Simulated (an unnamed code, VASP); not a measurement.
**BW16 (B/W(110)): VASP beside the unnamed code**

Wanted: the spread between two codes on one cell, functional and k mesh. The cell is taken from a series of runs on this material, whose earlier steps may have relaxed, scaled, displaced or heated it; both programs get it as it stands.

Program: the unnamed code. Level of theory: plane waves, with VASP 6.6.1 beside it; PBE. Results are calculated unless marked as measured.

### 1. Set-up

The cell holds 17 atoms: 16 W and 1 B. Its edges and angles: a = 5.473 Å, b = 5.473 Å, c = 26.603 Å, α = 90.0°, β = 90.0°, γ = 70.5°. Vacuum lies along c.

### 2. VASP: single point, PBE

With cell and atoms fixed, the geometry can't cause a difference; cores, projectors, grids and the points listed under the comparison can.

Lines of VASP's logs that name or quote its potential files are left out.

Contents of INCAR:

```
SYSTEM = BW16
PREC = Accurate
ENCUT = 520
EDIFF = 1E-06
NELM = 120
ISMEAR = -1
SIGMA = 0.1
LREAL = .FALSE.
ALGO = Normal
GGA = PE
NBANDS = 66
LASPH = .TRUE.
LORBIT = 11
LWAVE = .FALSE.
LCHARG = .FALSE.
ISIF = 2
LDIPOL = .TRUE.
IDIPOL = 3
DIPOL = 0.5 0.5 0.473
LVHAR = .TRUE.
GGA_COMPAT = .FALSE.
NELMDL = -8
KPAR = 4
```

Contents of POSCAR:

```
BW16
1.0
    4.4689148570     -3.1600000000      0.0000000000
    4.4689148570      3.1600000000      0.0000000000
    0.0000000000      0.0000000000     26.6034923763
W B
16 1
Direct
    0.0000000000      0.0000000000      0.3383014483
    0.2500000000      0.2500000000      0.4222925799
    0.0028882308      0.9993849737      0.5052172728
    0.2611557388      0.2450019440      0.5860852855
    0.0000000000      0.5000000000      0.3383014483
    0.2500000000      0.7500000000      0.4222925799
    0.9971117692      0.5006150263      0.5052172728
    0.2462256762      0.7526970091      0.5861155099
    0.5000000000      0.0000000000      0.3383014483
    0.7500000000      0.2500000000      0.4222925799
    0.5059230246      0.9965450488      0.5045663152
    0.7388442612      0.2549980560      0.5860852855
    0.5000000000      0.5000000000      0.3383014483
    0.7500000000      0.7500000000      0.4222925799
    0.4940769754      0.5034549512      0.5045663152
    0.7537743238      0.7473029909      0.5861155099
    0.0000000000      0.2500000000      0.6415904424
```

Contents of KPOINTS:

```
Automatic mesh
0
Gamma
6 6 1
0 0 0
```

PAW data sets: W and B (PBE family, release 64).

Started as:

```console
mpirun -np 4 vasp_std
```

Numbers of over 12 decimals in the logs are rounded to 6 here.

Log:

```text
[banner, memory and clock lines left out]
running    4 mpi-ranks, on    1 nodes
 distrk:  each k-point on    1 cores,    4 groups
 distr:  one band on    1 cores,    1 groups

 POSCAR found type information on POSCAR W B
 POSCAR found :  2 types and      17 ions
|                                                                             |
|               ----> ADVICE to this user running VASP <----                  |
|                                                                             |
|     You have a (more or less) 'large supercell' and for larger cells it     |
|     might be more efficient to use real-space projection operators.         |
|     Therefore, try LREAL= Auto in the INCAR file.                           |
|     Mind: For very accurate calculation, you might also keep the            |
|     reciprocal projection scheme (i.e. LREAL=.FALSE.).                      |
|                                                                             |

 LDA part: xc-table for (Slater+PW92), standard interpolation
 POSCAR, INCAR and KPOINTS ok, starting setup
 FFT: planning ... GRIDC
 FFT: planning ... GRID_SOFT
 FFT: planning ... GRID
 WAVECAR not read
 entering main loop
       N       E                     dE             d eps       ncg     rms          rms(c)
DAV:   1     0.537735223888E+03    0.53774E+03   -0.36020E+04  2640   0.117E+03
DAV:   2    -0.137934710101E+03   -0.67567E+03   -0.63980E+03  3836   0.257E+02
DAV:   3    -0.210693396675E+03   -0.72759E+02   -0.69930E+02  3164   0.815E+01
DAV:   4    -0.215940545104E+03   -0.52471E+01   -0.51435E+01  4240   0.183E+01
DAV:   5    -0.216100256772E+03   -0.15971E+00   -0.15831E+00  4064   0.361E+00
DAV:   6    -0.216107085528E+03   -0.68288E-02   -0.67816E-02  4312   0.648E-01
DAV:   7    -0.216107407674E+03   -0.32215E-03   -0.31943E-03  4096   0.133E-01
DAV:   8    -0.216107435244E+03   -0.27570E-04   -0.27352E-04  4248   0.283E-02    0.783E+01
DAV:   9    -0.242437629688E+03   -0.26330E+02   -0.15497E+02  5008   0.416E+01    0.443E+01
DAV:  10    -0.834096751349E+03   -0.59166E+03   -0.73564E+03  5032   0.193E+02    0.865E+01
DAV:  11    -0.326515975964E+03    0.50758E+03   -0.15491E+03  4008   0.118E+02    0.414E+01
DAV:  12    -0.198402306065E+03    0.12811E+03   -0.52029E+02  4184   0.492E+01    0.210E+01
DAV:  13    -0.199303889833E+03   -0.90158E+00   -0.19494E+02  4232   0.308E+01    0.882E+00
DAV:  14    -0.203137532483E+03   -0.38336E+01   -0.43623E+01  4016   0.181E+01    0.987E+00
[...]
DAV:  49    -0.202350669453E+03    0.23107E-03   -0.22807E-04  4032   0.429E-02    0.181E-01
DAV:  50    -0.202350542901E+03    0.12655E-03   -0.15047E-04  4280   0.333E-02    0.113E-01
DAV:  51    -0.202350514443E+03    0.28458E-04   -0.24329E-05  4328   0.145E-02    0.863E-02
DAV:  52    -0.202350485881E+03    0.28562E-04   -0.55888E-05  3992   0.206E-02    0.454E-02
DAV:  53    -0.202350480398E+03    0.54826E-05   -0.16727E-05  4304   0.116E-02    0.290E-02
DAV:  54    -0.202350480376E+03    0.22359E-07   -0.16887E-05  4160   0.119E-02    0.997E-03
DAV:  55    -0.202350483796E+03   -0.34206E-05   -0.16669E-06  2160   0.494E-03    0.524E-03
DAV:  56    -0.202350484292E+03   -0.49576E-06   -0.24593E-07  1848   0.204E-03
   1 F= -.20235048E+03 E0= -.20217184E+03  d E =-.357290E+00
```

OUTCAR, selected parts (step 2):

```text
ion  position               nearest neighbor table
   1  0.000  0.000  0.338-   5 2.74   9 2.74   5 2.74   9 2.74   6 2.74  10 2.74  13 3.16  13 3.16
                             2 3.16  14 3.16
   2  0.250  0.250  0.422-  11 2.72   7 2.72  10 2.74   6 2.74   6 2.74  10 2.74   5 2.74   9 2.74
                            15 3.12   3 3.13  14 3.16  14 3.16  13 3.16   1 3.16
   3  0.003  0.999  0.505-   8 2.65  12 2.71   6 2.71  10 2.72  11 2.73   7 2.73   7 2.74  11 2.75
                            16 3.11   4 3.11  15 3.12   2 3.13  14 3.15  15 3.20
   4  0.261  0.245  0.586-  17 2.05  12 2.63  11 2.67   7 2.71   8 2.72   8 2.75  12 2.84  15 3.09
                             3 3.11  16 3.13  16 3.19
   5  0.000  0.500  0.338-   1 2.74  13 2.74   1 2.74  13 2.74   2 2.74  14 2.74   9 3.16   9 3.16
                             6 3.16  10 3.16
   6  0.250  0.750  0.422-  15 2.68   3 2.71  14 2.74   2 2.74   2 2.74  14 2.74   1 2.74  13 2.74
                            11 3.14   7 3.15  10 3.16  10 3.16   5 3.16   9 3.16
   7  0.997  0.501  0.505-  16 2.65   4 2.71  14 2.71   2 2.72  15 2.73   3 2.73   3 2.74  15 2.75
                             8 3.11  12 3.11  11 3.12  10 3.13   6 3.15  11 3.20
   8  0.246  0.753  0.586-   3 2.65  15 2.68  16 2.71   4 2.72   4 2.75  16 2.77   7 3.11  11 3.13
                            12 3.13  12 3.19
   9  0.500  0.000  0.338-   1 2.74  13 2.74  13 2.74   1 2.74   2 2.74  14 2.74   5 3.16   5 3.16
                             6 3.16  10 3.16
  10  0.750  0.250  0.422-  15 2.72   3 2.72  14 2.74   2 2.74  14 2.74   2 2.74   1 2.74  13 2.74
                            11 3.12   7 3.13   6 3.16   6 3.16   5 3.16   9 3.16
  11  0.506  0.997  0.505-   4 2.67  16 2.68  14 2.68   2 2.72  15 2.72   3 2.73   3 2.75  15 2.75
                            12 3.09   7 3.12  10 3.12   8 3.13   6 3.14   7 3.20
  12  0.739  0.255  0.586-  17 2.05   4 2.63  15 2.67   3 2.71  16 2.72  16 2.75   4 2.84  11 3.09
                             7 3.11   8 3.13   8 3.19
  13  0.500  0.500  0.338-   5 2.74   9 2.74   9 2.74   5 2.74   6 2.74  10 2.74   1 3.16   1 3.16
                             2 3.16  14 3.16
  14  0.750  0.750  0.422-  11 2.68   7 2.71  10 2.74   6 2.74  10 2.74   6 2.74   5 2.74   9 2.74
                            15 3.14   3 3.15   2 3.16   2 3.16  13 3.16   1 3.16
  15  0.494  0.503  0.505-  12 2.67   8 2.68   6 2.68  10 2.72  11 2.72   7 2.73   7 2.75  11 2.75
                             4 3.09   3 3.12   2 3.12  16 3.13  14 3.14   3 3.20
  16  0.754  0.747  0.586-   7 2.65  11 2.68   8 2.71  12 2.72  12 2.75   8 2.77   3 3.11  15 3.13
                             4 3.13   4 3.19
  17  0.000  0.250  0.642-   4 2.05  12 2.05

  LATTYP: Found a base centered orthorhombic cell.
 ALAT       =     6.3200000000
 B/A-ratio  =     1.4142135623
 C/A-ratio  =     4.2094133507

 Subroutine GETGRP returns: Found  2 space group operations
 (whereof  1 operations were pure point group operations)

The static configuration has the point symmetry C_1 .
 The point group associated with its full space group is C_2 .

 Found     20 irreducible k-points:

   k-points           NKPTS =     20   k-points in BZ     NKDIM =     20   number of bands    NBANDS=     66

   dimension x,y,z NGX =    42 NGY =   42 NGZ =  200
   dimension x,y,z NGXF=    84 NGYF=   84 NGZF=  400

   ENCUT  =  520.0 eV  38.22 Ry    6.18 a.u.  10.18 10.18 49.46*2*pi/ulx,y,z

   NELECT =      99.0000    total number of electrons

 k-points in reciprocal lattice and weights: Automatic mesh
   0.00000000  0.00000000  0.00000000       0.028
   0.16666667 -0.00000000  0.00000000       0.056
   0.00000000 -0.16666667  0.00000000       0.056
   0.33333333 -0.00000000  0.00000000       0.056
   0.00000000 -0.33333333  0.00000000       0.056
   0.50000000 -0.00000000  0.00000000       0.028
  -0.00000000  0.50000000  0.00000000       0.028
   0.16666667  0.16666667  0.00000000       0.056
   0.33333333  0.16666667  0.00000000       0.056
[...]
-0.33333333  0.33333333  0.00000000       0.056
   0.50000000  0.50000000  0.00000000       0.028

 dipolmoment           0.000000      0.000000      0.075410 electrons x Angstroem

 average (electrostatic) potential at core
       1 -46.2949       2 -46.3420       3 -46.2133       4 -45.7581       5 -46.2949
       6 -46.3308       7 -46.2133       8 -46.2789       9 -46.2906      10 -46.3420
      11 -46.2190      12 -45.7581      13 -46.2906      14 -46.3308      15 -46.2190
      16 -46.2789      17 -32.9215

 E-fermi :  -0.6146

 k-point     1 :       0.0000    0.0000    0.0000
  band No.  band energies     occupation
    ...
     41      -1.5139      1.99975
     42      -1.4557      1.99956
     43      -1.0835      1.98177
     44      -0.6977      1.39312
     45      -0.5696      0.77857
     46      -0.0903      0.01052
     47       0.0207      0.00348
     48       0.0825      0.00188
     49       0.1400      0.00106
     50       0.2122      0.00051
    ...

 k-point     2 :       0.1667   -0.0000    0.0000
  band No.  band energies     occupation
    ...
     42      -1.4063      1.99927
     43      -1.2074      1.99469
     44      -1.0792      1.98098
     45      -0.6556      1.20241
     46      -0.5558      0.71402
     47      -0.4800      0.41294
     48      -0.4378      0.29164
     49      -0.3002      0.08269
     50      -0.1322      0.01594
     51       0.3245      0.00017
    ...

 k-point     3 :       0.0000   -0.1667    0.0000
  band No.  band energies     occupation
    ...
     42      -1.4512      1.99953
     43      -1.2449      1.99635
     44      -1.0648      1.97807
     45      -0.8649      1.84871
     46      -0.5517      0.69554
     47      -0.4102      0.22944
     48      -0.3745      0.16618
     49      -0.3314      0.11126
     50      -0.1351      0.01640
     51       0.3600      0.00012
    ...

  Total       -2.5592310    -11.6473928      5.6131810     -3.8959854      0.0000000      0.0000000
  in kB       -5.4571044    -24.8359910     11.9691089     -8.3074952      0.0000000      0.0000000
  external PRESSURE =      -6.1079955 kB  Pullay stress =       0.0000000 kB

  energy-cutoff  :      520.00
  volume of cell :      751.38
      direct lattice vectors                 reciprocal lattice vectors
     4.468914857 -3.160000000  0.000000000     0.111883984 -0.158227848  0.000000000
     4.468914857  3.160000000  0.000000000     0.111883984  0.158227848  0.000000000
     0.000000000  0.000000000 26.603492376     0.000000000  0.000000000  0.037589050

 POSITION                                       TOTAL-FORCE (eV/Angst)
 -----------------------------------------------------------------------------------
      0.00000      0.00000      9.00000        -0.007048      0.050878      0.470389
      2.23446      0.00000     11.23446        -0.015069     -0.005271     -1.045039
      4.47907      3.14893     13.44054         0.001915     -0.003300      0.006262
      2.26198     -0.05105     15.59192         0.139164     -0.083163      0.245754
      2.23446      1.58000      9.00000         0.007048     -0.050878      0.470389
      4.46891      1.58000     11.23446        -0.030137      0.020635     -0.990910
      6.69321     -1.56893     13.44054        -0.001915      0.003300      0.006262
      4.46410      1.60045     15.59272         0.001619     -0.010627      0.460964
      2.23446     -1.58000      9.00000        -0.028902      0.008934      0.506300
      4.46891     -1.58000     11.23446         0.015069      0.005271     -1.045039
      6.71440      1.55037     13.42323        -0.011733     -0.001098      0.014916
      4.44140     -1.52895     15.59192        -0.139164      0.083163      0.245754
      4.46891      0.00000      9.00000         0.028902     -0.008934      0.506300
      6.70337      0.00000     11.23446         0.030137     -0.020635     -0.990910
      4.45789      0.02963     13.42323         0.011733      0.001098      0.014916
      6.70819     -0.02045     15.59272        -0.001619      0.010627      0.460964
      1.11723      0.79000     17.06855         0.000000      0.000000      0.662729
 -----------------------------------------------------------------------------------
    total drift:                               -0.000000      0.000000      0.000669

  FREE ENERGIE OF THE ION-ELECTRON SYSTEM (eV)
  ---------------------------------------------------
  free  energy   TOTEN  =      -202.3504842920 eV

  energy  without entropy=     -201.9931947800  energy(sigma->0) =     -202.17183954

 vacuum level on the upper side and lower side of the slab         4.753         4.270

 total charge
# of ion       s       p       d       tot
------------------------------------------
    1        0.677   0.534   4.034   5.244
    2        0.683   0.709   4.197   5.589
    3        0.691   0.724   4.249   5.665
    4        0.714   0.689   4.255   5.658
    5        0.677   0.534   4.034   5.244
    6        0.685   0.713   4.209   5.607
    7        0.691   0.724   4.249   5.665
    8        0.675   0.555   4.078   5.308
    9        0.677   0.533   4.035   5.245
   10        0.683   0.709   4.197   5.589
   11        0.697   0.731   4.249   5.677
   12        0.714   0.689   4.255   5.658
   13        0.677   0.533   4.035   5.245
   14        0.685   0.713   4.209   5.607
   15        0.697   0.731   4.249   5.677
   16        0.675   0.555   4.078   5.308
   17        0.797   0.930   0.000   1.728
--------------------------------------------------
tot         11.794  11.309  66.611  89.715

[... 3 further parts left out ...]
```

[end of part 1 of 2]

[Lines on the potential files, build, host, timing and source positions are cut from VASP's logs without a mark.]

[Logs are printed without paths, hosts, clocks, repeated set-up lines and the standing remarks that a program may print on its own settings, such as how far it seeks lower states.]

[Hosts, paths, dates, database ids (printed as entryN), source tags and the programs' standing remarks are cut or masked in the printed files.]

[VASP runs that did not converge can be left out without a line of their own.]
